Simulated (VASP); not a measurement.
# RbWBr3 (Pm-3m) in VASP: single point with LDA

Aim: the single point of RbWBr3 with LDA.

All numbers are computed with VASP 6.6.1; they aren't measurements. Logs are shortened: lines on timing, memory, paths and dates and some standing lists are left out, and cuts for length are marked.

### 1 The crystal as given

The structure is cubic, space group Pm-3m (No. 221). The conventional cell has a = 5.079 Å, b = 5.079 Å, c = 5.079 Å, α = 90.00°, β = 90.00°, γ = 90.00°. Rb (site symmetry m-3m) is surrounded by 12 Br at 3.59 Å. Around W (site symmetry m-3m) lie 6 Br at 2.54 Å. Br (site symmetry 4/mmm) is surrounded by 2 W at 2.54 Å.

The cell was built by a generator and needn't be a form met in nature.

### 2 Single point, LDA

INCAR

```
SYSTEM = RbWBr3
  PREC = Accurate
  ENCUT = 520
  EDIFF = 1E-6
  ISMEAR = 0
  SIGMA = 0.08
  LREAL = .FALSE.
  LASPH = .TRUE.
  NELM = 80
  ALGO = Normal
  ISIF = 2
  LWAVE = .FALSE.
  LCHARG = .TRUE.
  GGA = CA
  LELF = .TRUE.
  LVHAR = .TRUE.
  NBANDS = 30
```

KPOINTS

```
regular mesh
0
G
  4 4 4
  0 0 0
```

POSCAR

```
RbWBr3
1.0
   -5.0791821300      0.0000000000      0.0000000000
    0.0000000000     -5.0791821300      0.0000000000
    0.0000000000      0.0000000000      5.0791821300
Rb W Br
1 1 3
Direct
    0.0000000000      0.0000000000      0.0000000000
    0.5000000000      0.5000000000      0.5000000000
    0.5000000000      0.5000000000      0.0000000000
    0.5000000000      0.0000000000      0.5000000000
    0.0000000000      0.5000000000      0.5000000000
```

Potentials or basis: VASP PAW LDA potentials, release 64 (Rb_sv, W_sv, Br).

Run with:

```sh
$ cat potpaw_LDA.64/Rb_sv/POTCAR potpaw_LDA.64/W_sv/POTCAR potpaw_LDA.64/Br/POTCAR > POTCAR
$ mpirun -np 1 vasp_std > vasp.out
```

OUTCAR:

```text
SYSTEM = RbWBr3
   PREC = Accurate
   ENCUT = 520
   EDIFF = 1E-6
   ISMEAR = 0
   LREAL = .FALSE.
   LASPH = .TRUE.
   NELM = 80
   ISIF = 2
   GGA = CA

 ion  position               nearest neighbor table
   1  0.000  0.000  0.000-   3 3.59   4 3.59   5 3.59   4 3.59   5 3.59   3 3.59   5 3.59   5 3.59
                             3 3.59   4 3.59   4 3.59   3 3.59   2 4.40   2 4.40   2 4.40   2 4.40
   2  0.500  0.500  0.500-   3 2.54   4 2.54   5 2.54   3 2.54   4 2.54   5 2.54   1 4.40   1 4.40
                             1 4.40   1 4.40   1 4.40   1 4.40   1 4.40   1 4.40
   3  0.500  0.500  0.000-   2 2.54   2 2.54   1 3.59   1 3.59   1 3.59   1 3.59
   4  0.500  0.000  0.500-   2 2.54   2 2.54   1 3.59   1 3.59   1 3.59   1 3.59
   5  0.000  0.500  0.500-   2 2.54   2 2.54   1 3.59   1 3.59   1 3.59   1 3.59

  LATTYP: Found a simple cubic cell.
 ALAT       =     5.0791821300

  Lattice vectors:

 A1 = (  -5.0791821300,   0.0000000000,   0.0000000000)
 A2 = (   0.0000000000,  -5.0791821300,   0.0000000000)
 A3 = (   0.0000000000,   0.0000000000,   5.0791821300)

Analysis of symmetry for initial positions (statically):
=====================================================================
 Subroutine PRICEL returns:
 Original cell was already a primitive cell.

 Routine SETGRP: Setting up the symmetry group for a
 simple cubic supercell.

 Subroutine GETGRP returns: Found 48 space group operations
 (whereof 48 operations were pure point group operations)
 out of a pool of 48 trial point group operations.

The static configuration has the point symmetry O_h .

Analysis of symmetry for dynamics (positions and initial velocities):
=====================================================================
 Subroutine PRICEL returns:
 Original cell was already a primitive cell.

 Routine SETGRP: Setting up the symmetry group for a
 simple cubic supercell.

 Subroutine GETGRP returns: Found 48 space group operations
 (whereof 48 operations were pure point group operations)
 out of a pool of 48 trial point group operations.

The dynamic configuration has the point symmetry O_h .

 Subroutine INISYM returns: Found 48 space group operations
 (whereof 48 operations are pure point group operations),
 and found     1 'primitive' translations

----------------------------------------------------------------------------------------

                                     Primitive cell

  volume of cell :     131.0332

  direct lattice vectors                    reciprocal lattice vectors
    -5.079182130  0.000000000  0.000000000    -0.196882091  0.000000000  0.000000000
     0.000000000 -5.079182130  0.000000000     0.000000000 -0.196882091  0.000000000
     0.000000000  0.000000000  5.079182130     0.000000000  0.000000000  0.196882091

  length of vectors
     5.079182130  5.079182130  5.079182130     0.196882091  0.196882091  0.196882091

  position of ions in fractional coordinates (direct lattice)
     0.000000000  0.000000000  0.000000000
     0.500000000  0.500000000  0.500000000
     0.500000000  0.500000000  0.000000000
     0.500000000  0.000000000  0.500000000
     0.000000000  0.500000000  0.500000000

  ion indices of the primitive-cell ions
   primitive index   ion index
                 1           1
                 2           2
                 3           3
                 4           4
                 5           5

----------------------------------------------------------------------------------------

 KPOINTS: regular mesh

Automatic generation of k-mesh.
 Grid dimensions read from file:
 generate k-points for:    4    4    4

 Generating k-lattice:

  Cartesian coordinates                     Fractional coordinates (reciprocal lattice)
    -0.049220523  0.000000000  0.000000000     0.250000000  0.000000000  0.000000000
     0.000000000 -0.049220523  0.000000000     0.000000000  0.250000000  0.000000000
     0.000000000  0.000000000  0.049220523     0.000000000  0.000000000  0.250000000

  Length of vectors
     0.049220523  0.049220523  0.049220523

  Shift w.r.t. Gamma in fractional coordinates (k-lattice)
     0.000000000  0.000000000  0.000000000

 Subroutine IBZKPT returns following result:
 ===========================================

 Found     10 irreducible k-points:

 Following reciprocal coordinates:
            Coordinates               Weight
  0.000000  0.000000  0.000000      1.000000
  0.250000  0.000000  0.000000      6.000000
  0.500000  0.000000  0.000000      3.000000
  0.250000  0.250000  0.000000     12.000000
  0.500000  0.250000  0.000000     12.000000
  0.500000  0.500000  0.000000      3.000000
  0.250000  0.250000  0.250000      8.000000
  0.500000  0.250000  0.250000     12.000000
  0.500000  0.500000  0.250000      6.000000
  0.500000  0.500000  0.500000      1.000000
   k-points           NKPTS =     10   k-points in BZ     NKDIM =     10   number of bands    NBANDS=     30
   number of dos      NEDOS =    301   number of ions     NIONS =      5
   total plane-waves  NPLWV =  64000
   dimension x,y,z NGX =    40 NGY =   40 NGZ =   40
   dimension x,y,z NGXF=    80 NGYF=   80 NGZF=   80
   ions per type =               1   1   3
   NGX,Y,Z   is equivalent  to a cutoff of  13.09, 13.09, 13.09 a.u.
   NGXF,Y,Z  is equivalent  to a cutoff of  26.18, 26.18, 26.18 a.u.
 SYSTEM =  RbWBr3
   PREC   = accura    normal or accurate (medium, high low for compatibility)
   ISTART =      0    job   : 0-new  1-cont  2-samecut
   ICHARG =      2    charge: 1-file 2-atom 10-const
   ISPIN  =      1    spin polarized calculation?
   LNONCOLLINEAR =      F non collinear calculations
   LSORBIT =      F    spin-orbit coupling
   LASPH  =      T    aspherical Exc in radial PAW
   ENCUT  =  520.0 eV  38.22 Ry    6.18 a.u.   9.44  9.44  9.44*2*pi/ulx,y,z
   NELM   =     80;   NELMIN=  2; NELMDL= -5     # of ELM steps
   EDIFF  = 0.1E-05   stopping-criterion for ELM
   LREAL  =      F    real-space projection
   EDIFFG = 0.1E-04   stopping-criterion for IOM
   NSW    =      0    number of steps for IOM
   IBRION =     -1    ionic relax: 0-MD 1-quasi-New 2-CG
   NFREE  =      0    steps in history (QN), initial steepest desc. (CG)
   ISIF   =      2    stress and relaxation
   ISYM   =      2    0-nonsym 1-usesym 2-fastsym
   POTIM  = 0.5000    time-step for ionic-motion
   TEBEG  =    0.0;   TEEND  =   0.0 temperature during run
   PSTRESS=    0.0 pullay stress
   NELECT =      44.0000    total number of electrons
   NUPDOWN=      -1.0000    fix difference up-down
   EMIN   =  10.00;   EMAX   =-10.00  energy-range for DOS
   EFERMI =   0.00;   METHOD = LEGACY
   ISMEAR =     0;   SIGMA  =   0.08  broadening in eV -4-tet -1-fermi 0-gaus
   EFERMI_NEDOS =   21; number of points for ismear=-14 and -15
   IALGO  =     38    algorithm
   IMIX   =      4    mixing-type and parameters
     AMIX     =   0.40;   BMIX     =  1.00
     AMIX_MAG =   1.60;   BMIX_MAG =  1.00
  volume/ion in A,a.u.               =      26.21       176.85
  Fermi-wavevector in a.u.,A,eV,Ry     =   1.137886  2.150292 17.616601  1.294784
  Thomas-Fermi vector in A             =   2.274590
   LORBIT       =      0    0 simple, 1 ext, 2 COOP (PROOUT), +10 PAW based schemes
   GGA     = CA    functional components
   LHFCALC =     F    Hartree Fock is set to
   AEXX    =    0.0000 exact exchange contribution
   IVDW    =     0    specifies the selected vdW correction
   LEPSILON=     F    determine dielectric tensor
   LRPA    =     F    only Hartree local field effects (RPA)
 non-spin polarized calculation
 Gauss-broadening in eV      SIGMA  =   0.08
  energy-cutoff  :      520.00
  volume of cell :      131.03
 maximum number of plane-waves:      3575
 NGX is ok and might be reduce to    40
   NGX = 19   NGY = 19   NGZ = 19

 number of electron      44.0000001 magnetization

 Free energy of the ion-electron system (eV)
  ---------------------------------------------------
  ext. energy  EPLUGINS =         0.00000000
  ---------------------------------------------------
  free energy    TOTEN  =       -23.20810529 eV

  energy without entropy =      -23.18574383  energy(sigma->0) =      -23.19692456

 E-fermi :   4.8097     XC(G=0):  -9.7004

 val. band max:        4.6664537398   @ k =   0.5000   0.0000   0.0000
 cond. band min:       4.8384630089   @ k =   0.2500   0.2500   0.0000
 fundamental gap:      0.1720092690
 Fermi energy:         4.8096806527

 k-point     1 :       0.0000    0.0000    0.0000
  band No.  band energies     occupation
      1     -69.2986      2.00000
      2     -33.8569      2.00000
      3     -33.8569      2.00000
      4     -33.8569      2.00000
      5     -23.1308      2.00000
      6     -12.9490      2.00000
[... 22 lines left out ...]
     29       7.1099      0.00000
     30       9.4160      0.00000

 k-point     2 :       0.2500    0.0000    0.0000
  band No.  band energies     occupation
      1     -69.2986      2.00000
      2     -33.8583      2.00000
      3     -33.8568      2.00000
      4     -33.8568      2.00000
      5     -23.1296      2.00000
      6     -12.8340      2.00000
[... 22 lines left out ...]
     29       7.9618      0.00000
     30       9.2093      0.00000

 k-point     3 :       0.5000    0.0000    0.0000
  band No.  band energies     occupation
      1     -69.2986      2.00000
      2     -33.8598      2.00000
      3     -33.8567      2.00000
      4     -33.8567      2.00000
      5     -23.1283      2.00000
      6     -12.7152      2.00000
[... 22 lines left out ...]
     29       9.0748      0.00000
     30      10.7333      0.00000

 k-point     4 :       0.2500    0.2500    0.0000
  band No.  band energies     occupation
      1     -69.2986      2.00000
      2     -33.8583      2.00000
      3     -33.8583      2.00000
      4     -33.8567      2.00000
      5     -23.1284      2.00000
      6     -12.7055      2.00000
[... 154 lines left out ...]
     29       9.4793      0.00000
     30       9.8515      0.00000

 k-point     9 :       0.5000    0.5000    0.2500
  band No.  band energies     occupation
      1     -69.2986      2.00000
      2     -33.8596      2.00000
      3     -33.8596      2.00000
      4     -33.8580      2.00000
      5     -23.1254      2.00000
      6     -12.2376      2.00000
[... 22 lines left out ...]
     29       9.8435      0.00000
     30      10.3298      0.00000

 k-point    10 :       0.5000    0.5000    0.5000
  band No.  band energies     occupation
      1     -69.2986      2.00000
      2     -33.8595      2.00000
      3     -33.8595      2.00000
      4     -33.8595      2.00000
      5     -23.1246      2.00000
      6     -12.0734      2.00000
[... 22 lines left out ...]
     29       9.8503      0.00000
     30      10.7887      0.00000

------------------------ aborting loop because EDIFF is reached ----------------------------------------

  FORCE on cell =-STRESS in cart. coord.  units (eV):
  Direction    XX          YY          ZZ          XY          YZ          ZX
  --------------------------------------------------------------------------------------
  -------------------------------------------------------------------------------------
  Total        0.1493371      0.1493371      0.1493371      0.0000000      0.0000000      0.0000000
  in kB        1.8259844      1.8259844      1.8259844      0.0000000      0.0000000      0.0000000
  external PRESSURE =       1.8259844 kB  Pullay stress =       0.0000000 kB

 VOLUME and BASIS-vectors are now :
 -----------------------------------------------------------------------------
  energy-cutoff  :      520.00
  volume of cell :      131.03
      direct lattice vectors                 reciprocal lattice vectors
    -5.079182130  0.000000000  0.000000000    -0.196882091  0.000000000  0.000000000
     0.000000000 -5.079182130  0.000000000     0.000000000 -0.196882091  0.000000000
     0.000000000  0.000000000  5.079182130     0.000000000  0.000000000  0.196882091

 POSITION                                       TOTAL-FORCE (eV/Angst)
 -----------------------------------------------------------------------------------
      0.00000      0.00000      0.00000         0.000000      0.000000      0.000000
     -2.53959     -2.53959      2.53959         0.000000      0.000000      0.000000
     -2.53959     -2.53959      0.00000         0.000000      0.000000      0.000000
     -2.53959      0.00000      2.53959         0.000000      0.000000      0.000000
      0.00000     -2.53959      2.53959         0.000000      0.000000      0.000000
 -----------------------------------------------------------------------------------
    total drift:                               -0.000000     -0.000000     -0.000000

  FREE ENERGIE OF THE ION-ELECTRON SYSTEM (eV)
  ---------------------------------------------------
  free  energy   TOTEN  =       -23.2081052906 eV

  energy  without entropy=      -23.1857438309  energy(sigma->0) =      -23.19692456
```

Wall time 54 s (1 thread of AMD EPYC 7R43 (Zen 3), shared host); peak memory 0.18 GiB.

Results:

* Free energy: -23.2081 eV
* Pressure: 0.2 GPa
* Band gap on the k mesh: none (metal or under the smearing width)
